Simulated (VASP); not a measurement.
Level of theory: LDA (Ceperley-Alder, Perdew-Zunger) with spin-orbit coupling, VASP's LDA PAW potentials (set 64) (plane waves; VASP).

The input files of a VASP run:

KPOINTS_OPT:
```
k-points along high-symmetry lines
5
Line-mode
Reciprocal
  0.000000   0.000000   0.000000 ! GAMMA
 -0.000000   0.500000   0.000000 ! M

 -0.000000   0.500000   0.000000 ! M
 -0.333333   0.666667   0.000000 ! K

 -0.333333   0.666667   0.000000 ! K
  0.000000   0.000000   0.000000 ! GAMMA

  0.000000   0.000000   0.000000 ! GAMMA
  0.000000   0.000000   0.500000 ! A

  0.000000   0.000000   0.500000 ! A
 -0.000000   0.500000   0.500000 ! L

 -0.000000   0.500000   0.500000 ! L
 -0.333333   0.666667   0.500000 ! H

 -0.333333   0.666667   0.500000 ! H
  0.000000   0.000000   0.500000 ! A

 -0.000000   0.500000   0.500000 ! L
 -0.000000   0.500000   0.000000 ! M

 -0.333333   0.666667   0.500000 ! H
 -0.333333   0.666667   0.000000 ! K
```

File KPOINTS:
```
K-points
0
gamma
  7 7 2
```

File POSCAR:
```
MoSe2
1
    1.6251091624    -2.8147720434    -0.0000000000
    1.6251091624     2.8147720434    -0.0000000000
   -0.0000000000    -0.0000000000    12.7050749393
Mo Se
2 4
Direct
  0.3333330000   0.6666670000   0.2500000000
  0.6666670000   0.3333330000   0.7500000000
  0.3333330000   0.6666670000   0.8806838963
  0.6666670000   0.3333330000   0.3806838963
  0.6666670000   0.3333330000   0.1193161037
  0.3333330000   0.6666670000   0.6193161037
```

### INCAR
```
ALGO  =  Normal
EDIFF  =  1E-6
ENCUT  =  400
GGA_COMPAT  =  .FALSE.
ISMEAR  =  0
LASPH  =  .TRUE.
LCHARG  =  .FALSE.
LMAXMIX  =  4
LREAL  =  .FALSE.
LSORBIT  =  .TRUE.
LWAVE  =  .FALSE.
MAGMOM  =  0 0 0 0 0 0 0 0 0 0 0 0 0 0 0 0 0 0
NELM  =  100
PREC  =  Accurate
SIGMA  =  0.05
SYSTEM  =  MoSe2
```

POTCAR, in this order: Mo_sv Se (LDA.64 set). Program: vasp_ncl.

The run wrote:

OUTCAR:
```
 ion  position               nearest neighbor table
   1  0.333  0.667  0.250-   4 2.51   5 2.51   4 2.51   5 2.51   4 2.51   5 2.51
   2  0.667  0.333  0.750-   3 2.51   6 2.51   3 2.51   6 2.51   3 2.51   6 2.51
   3  0.333  0.667  0.881-   2 2.51   2 2.51   2 2.51
   4  0.667  0.333  0.381-   1 2.51   1 2.51   1 2.51
   5  0.667  0.333  0.119-   1 2.51   1 2.51   1 2.51
   6  0.333  0.667  0.619-   2 2.51   2 2.51   2 2.51
  LATTYP: Found a hexagonal cell.
 ALAT       =     3.2502186766
 C/A-ratio  =     3.9089908106
 Subroutine PRICEL returns:
 Original cell was already a primitive cell.
 Subroutine GETGRP returns: Found 24 space group operations
The static configuration has the point symmetry D_3d.
 The point group associated with its full space group is D_6h.
The dynamic configuration has the point symmetry D_3d.
The overall configuration has the point symmetry D_3d.
 Subroutine INISYM returns: Found 24 space group operations
 Subroutine IBZKPT returns following result:
 Found     16 irreducible k-points:

 Following reciprocal coordinates:
            Coordinates               Weight
  0.000000  0.000000  0.000000      1.000000
  0.142857 -0.000000  0.000000      6.000000
  0.285714  0.000000  0.000000      6.000000
  0.428571  0.000000  0.000000      6.000000
  0.142857  0.142857  0.000000      6.000000
  0.285714  0.142857  0.000000     12.000000
  0.428571  0.142857  0.000000      6.000000
  0.285714  0.285714  0.000000      6.000000
  0.000000  0.000000  0.500000      1.000000
  0.142857 -0.000000  0.500000      6.000000
  0.285714  0.000000  0.500000      6.000000
  0.428571  0.000000  0.500000      6.000000
  0.142857  0.142857  0.500000      6.000000
  0.285714  0.142857  0.500000     12.000000
  0.428571  0.142857  0.500000      6.000000
  0.285714  0.285714  0.500000      6.000000
   k-points           NKPTS =     16   k-points in BZ     NKDIM =     16   number of bands    NBANDS=     62
   number of dos      NEDOS =    301   number of ions     NIONS =      6
   total plane-waves  NPLWV =  48384
   dimension x,y,z NGX =    24 NGY =   24 NGZ =   84
   dimension x,y,z NGXF=    48 NGYF=   48 NGZF=  168
   ions per type =               2   4
   PREC   = accura    normal or accurate (medium, high low for compatibility)
   ISTART =      0    job   : 0-new  1-cont  2-samecut
   ICHARG =      2    charge: 1-file 2-atom 10-const
   ISPIN  =      1    spin polarized calculation?
   LNONCOLLINEAR =      T non collinear calculations
   LSORBIT =      T    spin-orbit coupling
   INIWAV =      1    electr: 0-lowe 1-rand  2-diag
   ENCUT  =  400.0 eV  29.40 Ry    5.42 a.u.   5.30  5.30 20.72*2*pi/ulx,y,z
   NELM   =    100;   NELMIN=  2; NELMDL= -5     # of ELM steps
   EDIFF  = 0.1E-05   stopping-criterion for ELM
   LREAL  =      F    real-space projection
   NLSPLINE    = F    spline interpolate recip. space projectors
   LMAXMIX     =    4 max onsite mixed and CHGCAR
   VOSKOWN=      0    Vosko Wilk Nusair interpolation
   EDIFFG = 0.1E-04   stopping-criterion for IOM
   NSW    =      0    number of steps for IOM
   NBLOCK =      1;   KBLOCK =      1    inner block; outer block
   IBRION =     -1    ionic relax: 0-MD 1-quasi-New 2-CG
   NFREE  =      0    steps in history (QN), initial steepest desc. (CG)
   ISIF   =      2    stress and relaxation
   ISYM   =      2    0-nonsym 1-usesym 2-fastsym
   TEIN   =    0.0    initial temperature
   TEBEG  =    0.0;   TEEND  =   0.0 temperature during run
   SMASS  =  -3.00    Nose mass-parameter (am)
   PSTRESS=    0.0 pullay stress
   NELECT =      52.0000    total number of electrons
   EFERMI =   0.00;   METHOD = LEGACY
   ISMEAR =     0;   SIGMA  =   0.05  broadening in eV -4-tet -1-fermi 0-gaus
   IALGO  =     38    algorithm
   LDIAG  =      T    sub-space diagonalisation (order eigenvalues)
...
```

### OSZICAR
```
       N       E                     dE             d eps       ncg     rms          rms(c)
DAV:   1     0.420091101934E+03    0.42009E+03   -0.24924E+04  2272   0.128E+03
DAV:   2    -0.174247977050E+02   -0.43752E+03   -0.42645E+03  2398   0.369E+02
DAV:   3    -0.466869178054E+02   -0.29262E+02   -0.28861E+02  2446   0.806E+01
DAV:   4    -0.475504134479E+02   -0.86350E+00   -0.85813E+00  2456   0.127E+01
DAV:   5    -0.475698717567E+02   -0.19458E-01   -0.19431E-01  2510   0.176E+00    0.277E+01
DAV:   6    -0.462206806882E+02    0.13492E+01   -0.13868E+01  2394   0.212E+01    0.770E+00
DAV:   7    -0.458864908619E+02    0.33419E+00   -0.81222E+00  2256   0.146E+01    0.717E+00
DAV:   8    -0.455590007957E+02    0.32749E+00   -0.12952E+00  2484   0.636E+00    0.184E+00
DAV:   9    -0.455622067132E+02   -0.32059E-02   -0.16147E-01  2540   0.179E+00    0.803E-01
DAV:  10    -0.455570996953E+02    0.51070E-02   -0.20721E-02  2492   0.878E-01    0.214E-01
DAV:  11    -0.455571193673E+02   -0.19672E-04   -0.21441E-03  2734   0.252E-01    0.763E-02
DAV:  12    -0.455570951317E+02    0.24236E-04   -0.13121E-04  2514   0.590E-02    0.278E-02
DAV:  13    -0.455570889111E+02    0.62205E-05   -0.58202E-05  2324   0.422E-02    0.863E-03
DAV:  14    -0.455570898925E+02   -0.98138E-06   -0.59332E-06  2400   0.110E-02
   1 F= -.45557090E+02 E0= -.45557090E+02  d E =-.149420E-17  mag=    -0.0000     0.0000    -0.0000
       N       E                     dE             ncg
       N       E                     dE             ncg
       N       E                     dE             ncg
```

OUTCAR:
```
------------------------ aborting loop because EDIFF is reached ----------------------------------------
  FORCE on cell =-STRESS in cart. coord.  units (eV):
  Direction    XX          YY          ZZ          XY          YZ          ZX
  --------------------------------------------------------------------------------------
  Total        0.0211578      0.0211578      0.0638017      0.0000000      0.0000000      0.0000000
  in kB        0.2916406      0.2916407      0.8794479      0.0000000      0.0000000      0.0000000
  external PRESSURE =       0.4875764 kB  Pullay stress =       0.0000000 kB
  volume of cell :      116.23
      direct lattice vectors                 reciprocal lattice vectors
     1.625109162 -2.814772043  0.000000000     0.307671639 -0.177634278  0.000000000
     1.625109162  2.814772043  0.000000000     0.307671639  0.177634278  0.000000000
     0.000000000  0.000000000 12.705074939     0.000000000  0.000000000  0.078708705
  FREE ENERGIE OF THE ION-ELECTRON SYSTEM (eV)
  ---------------------------------------------------
  free  energy   TOTEN  =       -45.5570898925 eV

  energy  without entropy=      -45.5570898925  energy(sigma->0) =      -45.55708989

 Ion:    1  E_soc:     -0.2048716

 Ion:    2  E_soc:     -0.2048716

 Ion:    3  E_soc:     -0.0429297

 Ion:    4  E_soc:     -0.0429297

 Ion:    5  E_soc:     -0.0429297

 Ion:    6  E_soc:     -0.0429297
```
(Selected blocks of OUTCAR.)

### OUTCAR
```
 val. band max:        6.9633686872   @ k =   0.0000   0.0000   0.0000

 cond. band min:       7.8567997308   @ k =   0.1429   0.1429   0.0000


 Fermi energy:         7.2501258827

 k-point     1 :       0.0000    0.0000    0.0000
  band No.  band energies     occupation
      1     -53.8869      1.00000
      2     -53.8869      1.00000
      3     -53.8869      1.00000
      4     -53.8869      1.00000
      5     -29.7775      1.00000
      6     -29.7775      1.00000
      7     -29.7766      1.00000
      8     -29.7766      1.00000
      9     -27.4023      1.00000
     10     -27.4023      1.00000
     11     -27.4016      1.00000
     12     -27.4016      1.00000
     13     -27.2343      1.00000
     14     -27.2343      1.00000
     15     -27.2338      1.00000
     16     -27.2338      1.00000
     17      -8.1397      1.00000
     18      -8.1397      1.00000
     19      -7.7785      1.00000
     20      -7.7785      1.00000
     21      -7.1721      1.00000
     22      -7.1721      1.00000
     23      -6.6293      1.00000
     24      -6.6293      1.00000
     25       0.1954      1.00000
     26       0.1954      1.00000
     27       1.5088      1.00000
     28       1.5088      1.00000
     29       3.2701      1.00000
     30       3.2701      1.00000
     31       4.3263      1.00000
     32       4.3263      1.00000
     33       4.3409      1.00000
     34       4.3409      1.00000
     35       4.3413      1.00000
     36       4.3413      1.00000
     37       4.3428      1.00000
     38       4.3428      1.00000
     39       5.2321      1.00000
     40       5.2321      1.00000
     41       5.3105      1.00000
     42       5.3105      1.00000
     43       5.4509      1.00000
     44       5.4509      1.00000
     45       5.5068      1.00000
     46       5.5068      1.00000
     47       5.6963      1.00000
     48       5.6963      1.00000
     49       6.2282      1.00000
     50       6.2282      1.00000
     51       6.9634      1.00000
...
```

The path is coarsely sampled, so an indirect gap can come out somewhat too large.

The compound is MoSe2 in the 2H layered structure. It was relaxed first.
